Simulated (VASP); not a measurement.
These are PBE GGA, VASP's PBE PAW potentials (set 64) (plane waves; VASP) values and carry that method's errors.

VASP input:

File KPOINTS:
```
kpoints
0
Gamma
 3 4 1
0 0 0
```

**POSCAR**
```
AgI(110) slab
1
    6.6257590976     0.0000000000     0.0000000000
    0.0000000000     4.6851191092    -0.0000000000
   -0.0000000000    -0.0000000000    34.0306897390
Ag I
8 8
Direct
  0.0000000000   0.0000000000   0.7409280000
  0.5000000000   0.5000000000   0.6720920000
  0.0000000000   0.0000000000   0.6032550000
  0.5000000000   0.5000000000   0.5344180000
  0.0000000000   0.0000000000   0.4655820000
  0.5000000000   0.5000000000   0.3967450000
  0.0000000000   0.0000000000   0.3279080000
  0.5000000000   0.5000000000   0.2590720000
  0.2500000000   0.0000000000   0.6720920000
  0.7500000000   0.5000000000   0.7409280000
  0.2500000000   0.0000000000   0.5344180000
  0.7500000000   0.5000000000   0.6032550000
  0.2500000000   0.0000000000   0.3967450000
  0.7500000000   0.5000000000   0.4655820000
  0.2500000000   0.0000000000   0.2590720000
  0.7500000000   0.5000000000   0.3279080000
```

**INCAR**
```
! general
SYSTEM  = AgI(110) slab
PREC    = Normal
ENCUT   = 400   ! plane-wave cut-off (eV)
LREAL   = .False.   ! projection in real space or not
LASPH   = .True.   ! aspherical one-centre terms

! electronic loop
EDIFF   = 1E-5   ! SCF stop (eV)
NELM    = 100   ! most electronic steps
NELMIN  = 4
ALGO    = Normal   ! blocked Davidson
LMAXMIX = 4   ! l cut-off of mixed one-centre charges

! smearing
ISMEAR  = 0   ! Gaussian
SIGMA   = 0.05

! functional
GGA     = PE

! ions
IBRION  = 2
NSW     = 50   ! most ionic steps
ISIF    = 2
EDIFFG  = -0.03   ! ionic stop

! output
LWAVE   = .True.
LCHARG  = .False.

! other
LDIPOL  = .True.
IDIPOL  = 3
DIPOL   = 0.5 0.5 0.5
```

POTCAR, in this order: Ag I (PBE.64 set). Program: vasp_std.

What VASP printed:

OSZICAR:
```
...
DAV:   1    -0.372353617140E+02    0.45945E+00   -0.51020E+02  1032   0.622E+01    0.499E+00
DAV:   2    -0.377624453666E+02   -0.52708E+00   -0.54763E+00  1146   0.852E+00    0.190E+00
DAV:   3    -0.377619724559E+02    0.47291E-03   -0.97286E-02  1152   0.124E+00    0.140E+00
DAV:   4    -0.377585585076E+02    0.34139E-02   -0.83931E-03  1200   0.360E-01    0.868E-01
DAV:   5    -0.377578936771E+02    0.66483E-03   -0.65683E-03  1136   0.316E-01    0.183E-01
DAV:   6    -0.377582049798E+02   -0.31130E-03   -0.87925E-04  1094   0.107E-01    0.136E-01
DAV:   7    -0.377583324953E+02   -0.12752E-03   -0.59020E-05  1000   0.221E-02    0.906E-02
DAV:   8    -0.377585660396E+02   -0.23354E-03   -0.90674E-05  1036   0.268E-02    0.142E-02
DAV:   9    -0.377586393051E+02   -0.73266E-04   -0.10906E-05   756   0.119E-02    0.684E-03
DAV:  10    -0.377587121617E+02   -0.72857E-04   -0.78709E-06   694   0.650E-03    0.459E-03
DAV:  11    -0.377588109723E+02   -0.98811E-04   -0.16942E-05   800   0.726E-03    0.244E-03
DAV:  12    -0.377588250316E+02   -0.14059E-04   -0.92436E-07   714   0.224E-03    0.197E-03
DAV:  13    -0.377588564492E+02   -0.31418E-04   -0.29587E-06   674   0.289E-03    0.201E-03
DAV:  14    -0.377588793406E+02   -0.22891E-04   -0.33493E-06   724   0.287E-03    0.880E-04
DAV:  15    -0.377588832550E+02   -0.39145E-05   -0.44252E-07   714   0.115E-03
   4 F= -.37758883E+02 E0= -.37758883E+02  d E =-.230593E+00
       N       E                     dE             d eps       ncg     rms          rms(c)
DAV:   1    -0.377371151829E+02    0.21764E-01   -0.10605E+02  1032   0.284E+01    0.141E+00
DAV:   2    -0.378341408037E+02   -0.97026E-01   -0.98699E-01  1126   0.380E+00    0.607E-01
DAV:   3    -0.378343390536E+02   -0.19825E-03   -0.15938E-02  1156   0.454E-01    0.474E-01
DAV:   4    -0.378336734473E+02    0.66561E-03   -0.10560E-03  1178   0.112E-01    0.299E-01
DAV:   5    -0.378335498714E+02    0.12358E-03   -0.10917E-03  1102   0.100E-01    0.741E-02
DAV:   6    -0.378335770224E+02   -0.27151E-04   -0.56794E-05  1090   0.269E-02    0.334E-02
DAV:   7    -0.378335950248E+02   -0.18002E-04   -0.10171E-05   686   0.103E-02    0.159E-02
DAV:   8    -0.378336127805E+02   -0.17756E-04   -0.46395E-06   682   0.621E-03    0.502E-03
DAV:   9    -0.378336254094E+02   -0.12629E-04   -0.15989E-06   672   0.337E-03    0.184E-03
DAV:  10    -0.378336351391E+02   -0.97296E-05   -0.11695E-06   682   0.218E-03
   5 F= -.37833635E+02 E0= -.37833635E+02  d E =-.747519E-01
       N       E                     dE             d eps       ncg     rms          rms(c)
DAV:   1    -0.368208354190E+02    0.10128E+01   -0.10750E+03  1032   0.942E+01    0.747E+00
DAV:   2    -0.379763586942E+02   -0.11555E+01   -0.12043E+01  1134   0.130E+01    0.320E+00
DAV:   3    -0.379754919930E+02    0.86670E-03   -0.24120E-01  1146   0.220E+00    0.255E+00
DAV:   4    -0.379713512740E+02    0.41407E-02   -0.15803E-02  1186   0.445E-01    0.197E+00
DAV:   5    -0.379671039875E+02    0.42473E-02   -0.93075E-03  1076   0.333E-01    0.955E-01
DAV:   6    -0.379669276307E+02    0.17636E-03   -0.47145E-03  1122   0.208E-01    0.227E-01
DAV:   7    -0.379670685718E+02   -0.14094E-03   -0.24738E-04  1110   0.704E-02    0.130E-01
DAV:   8    -0.379671442170E+02   -0.75645E-04   -0.49607E-05   956   0.223E-02    0.534E-02
DAV:   9    -0.379672017933E+02   -0.57576E-04   -0.17465E-05   746   0.189E-02    0.169E-02
DAV:  10    -0.379672296968E+02   -0.27903E-04   -0.62012E-06   690   0.730E-03    0.955E-03
DAV:  11    -0.379672518717E+02   -0.22175E-04   -0.29492E-06   644   0.495E-03    0.493E-03
DAV:  12    -0.379672692523E+02   -0.17381E-04   -0.21653E-06   670   0.306E-03    0.225E-03
DAV:  13    -0.379672794123E+02   -0.10160E-04   -0.75282E-07   670   0.196E-03    0.382E-03
DAV:  14    -0.379672904890E+02   -0.11077E-04   -0.12269E-06   656   0.191E-03    0.995E-04
DAV:  15    -0.379672927210E+02   -0.22321E-05   -0.27292E-07   668   0.920E-04
   6 F= -.37967293E+02 E0= -.37967293E+02  d E =-.208409E+00
       N       E                     dE             d eps       ncg     rms          rms(c)
DAV:   1    -0.378730888883E+02    0.94202E-01   -0.11081E+02  1032   0.292E+01    0.157E+00
DAV:   2    -0.379743945816E+02   -0.10131E+00   -0.10279E+00  1138   0.390E+00    0.633E-01
DAV:   3    -0.379746560234E+02   -0.26144E-03   -0.16197E-02  1160   0.469E-01    0.488E-01
DAV:   4    -0.379740460625E+02    0.60996E-03   -0.11784E-03  1162   0.118E-01    0.305E-01
DAV:   5    -0.379739501506E+02    0.95912E-04   -0.94355E-04  1112   0.967E-02    0.772E-02
DAV:   6    -0.379739646739E+02   -0.14523E-04   -0.53346E-05  1044   0.272E-02    0.381E-02
DAV:   7    -0.379739755447E+02   -0.10871E-04   -0.10287E-05   722   0.112E-02    0.166E-02
DAV:   8    -0.379739835195E+02   -0.79748E-05   -0.28864E-06   636   0.534E-03
   7 F= -.37973984E+02 E0= -.37973984E+02  d E =-.215100E+00
       N       E                     dE             d eps       ncg     rms          rms(c)
DAV:   1    -0.378425504158E+02    0.13143E+00   -0.19446E+02  1032   0.400E+01    0.293E+00
DAV:   2    -0.380113574411E+02   -0.16881E+00   -0.17577E+00  1100   0.529E+00    0.762E-01
DAV:   3    -0.380125643650E+02   -0.12069E-02   -0.29287E-02  1160   0.649E-01    0.524E-01
DAV:   4    -0.380118319681E+02    0.73240E-03   -0.17369E-03  1152   0.233E-01    0.270E-01
DAV:   5    -0.380117753872E+02    0.56581E-04   -0.97824E-04  1168   0.158E-01    0.681E-02
DAV:   6    -0.380117963374E+02   -0.20950E-04   -0.23582E-04  1152   0.491E-02    0.527E-02
DAV:   7    -0.380117968148E+02   -0.47730E-06   -0.64542E-06   672   0.946E-03
   8 F= -.38011797E+02 E0= -.38011797E+02  d E =-.378133E-01
       N       E                     dE             d eps       ncg     rms          rms(c)
DAV:   1    -0.380110802269E+02    0.71611E-03   -0.12431E+00  1032   0.320E+00    0.211E-01
DAV:   2    -0.380121267260E+02   -0.10465E-02   -0.10907E-02  1086   0.421E-01    0.519E-02
DAV:   3    -0.380121351029E+02   -0.83769E-05   -0.17919E-04  1152   0.503E-02    0.324E-02
DAV:   4    -0.380121314610E+02    0.36419E-05   -0.11413E-05   688   0.240E-02
   9 F= -.38012131E+02 E0= -.38012131E+02  d E =-.381479E-01
       N       E                     dE             d eps       ncg     rms          rms(c)
DAV:   1    -0.380094137500E+02    0.27214E-02   -0.64671E+00  1056   0.742E+00    0.738E-01
DAV:   2    -0.380175136870E+02   -0.80999E-02   -0.85733E-02  1132   0.106E+00    0.236E-01
DAV:   3    -0.380175643359E+02   -0.50649E-04   -0.13334E-03  1154   0.135E-01    0.162E-01
DAV:   4    -0.380175302103E+02    0.34126E-04   -0.15244E-04  1140   0.488E-02    0.789E-02
DAV:   5    -0.380175398492E+02   -0.96389E-05   -0.67086E-05  1072   0.225E-02
  10 F= -.38017540E+02 E0= -.38017540E+02  d E =-.540839E-02
       N       E                     dE             d eps       ncg     rms          rms(c)
DAV:   1    -0.380167702289E+02    0.75998E-03   -0.10498E+00  1040   0.299E+00    0.291E-01
DAV:   2    -0.380181044721E+02   -0.13342E-02   -0.14170E-02  1126   0.427E-01    0.961E-02
DAV:   3    -0.380181150814E+02   -0.10609E-04   -0.21735E-04  1154   0.546E-02    0.665E-02
DAV:   4    -0.380181115943E+02    0.34871E-05   -0.22724E-05   858   0.197E-02
  11 F= -.38018112E+02 E0= -.38018112E+02  d E =-.598013E-02
       N       E                     dE             d eps       ncg     rms          rms(c)
DAV:   1    -0.380167030562E+02    0.14120E-02   -0.43636E+00  1032   0.616E+00    0.201E-01
DAV:   2    -0.380198640590E+02   -0.31610E-02   -0.32353E-02  1144   0.778E-01    0.847E-02
DAV:   3    -0.380198723858E+02   -0.83268E-05   -0.51906E-04  1176   0.914E-02    0.585E-02
DAV:   4    -0.380198544043E+02    0.17982E-04   -0.43511E-05  1004   0.337E-02    0.316E-02
DAV:   5    -0.380198546052E+02   -0.20096E-06   -0.26487E-05   804   0.264E-02
  12 F= -.38019855E+02 E0= -.38019855E+02  d E =-.174301E-02
```

File OUTCAR:
```
------------------------ aborting loop because EDIFF is reached ----------------------------------------
  FORCE on cell =-STRESS in cart. coord.  units (eV):
  Direction    XX          YY          ZZ          XY          YZ          ZX
  --------------------------------------------------------------------------------------
  Total       -1.3883131     -1.2038988     -1.4628150      0.0000000      0.0000000      0.0000000
  in kB       -2.1055762     -1.8258855     -2.2185691      0.0000000      0.0000000      0.0000000
  external PRESSURE =      -2.0500103 kB  Pullay stress =       0.0000000 kB
  volume of cell :     1056.40
      direct lattice vectors                 reciprocal lattice vectors
     6.625759098  0.000000000  0.000000000     0.150926103  0.000000000  0.000000000
     0.000000000  4.685119109  0.000000000     0.000000000  0.213441745  0.000000000
     0.000000000  0.000000000 34.030689739     0.000000000  0.000000000  0.029385240
  FREE ENERGIE OF THE ION-ELECTRON SYSTEM (eV)
  ---------------------------------------------------
  free  energy   TOTEN  =       -38.0198546052 eV

  energy  without entropy=      -38.0198546052  energy(sigma->0) =      -38.01985461

 reached required accuracy - stopping structural energy minimisation
```
(Selected blocks of OUTCAR.)

CONTCAR:
```
AgI(110) slab
   1.00000000000000
     6.6257590975999996    0.0000000000000000    0.0000000000000000
     0.0000000000000000    4.6851191092000004    0.0000000000000000
     0.0000000000000000    0.0000000000000000   34.0306897390000032
  Ag              I
     8     8
Direct
     0.9363684868760193    0.0000000000000000    0.7225557000672619
     0.5290225280841937    0.5000000000000000    0.6775336558287173
     0.0063057533176399    0.0000000000000000    0.6049202585698455
     0.5037203021943901    0.5000000000000000    0.5348181538420954
     0.0037203021943901    0.0000000000000000    0.4651818461579045
     0.5063057533176398    0.5000000000000000    0.3950797414301546
     0.0290225280841938    0.0000000000000000    0.3224663441712828
     0.4363684868760193    0.5000000000000000    0.2774442999327382
     0.2675587638405369    0.0000000000000000    0.6723910401207457
     0.7533758907555047    0.5000000000000000    0.7478921000186506
     0.2509020995180199    0.0000000000000000    0.5347089904776715
     0.7527461754136954    0.5000000000000000    0.6045618514199169
     0.2527461754136955    0.0000000000000000    0.3954381485800832
     0.7509020995180198    0.5000000000000000    0.4652910095223285
     0.2533758907555047    0.0000000000000000    0.2521078999813495
     0.7675587638405368    0.5000000000000000    0.3276089598792544
```

The cell is a thin slab with vacuum, built from AgI (zinc blende, whereas wurtzite is the usual form): (110) face.
